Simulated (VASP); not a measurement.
A 63-atom supercell of GaAs (zinc blende) holds an As vacancy, and the cell as a whole has charge +2. It is relaxed twice, with the total moment held at 1 and at 3 μB. Calculation: PBE GGA, VASP's PBE PAW potentials (set 64) (plane waves; VASP 6.6.1). Run with PREC = Normal, LREAL = Auto, ISYM = 0, NELECT = 249.0, EDIFF = 1E-5, 400 eV cut-off, 1×1×1 Γ-centred mesh, Gaussian smearing of 0.050 eV, potentials Ga As.

The cell is charged, with a uniform compensating background. The supercell is sampled at Γ alone, which is coarse: total energies, pressure and levels can be off, energies of defects by several tenths of an eV.

**Question.** Which spin state lies lower, and by how much?

**Answer.** The state with 1 μB lies lower, by 0.51 eV.

In the 1 μB state the spin is spread thinly over the cell: a hole sits at the host's valence-band edge, not in a level bound to the vacancy. The difference is thus no splitting between two spin states of a localized +2 defect.
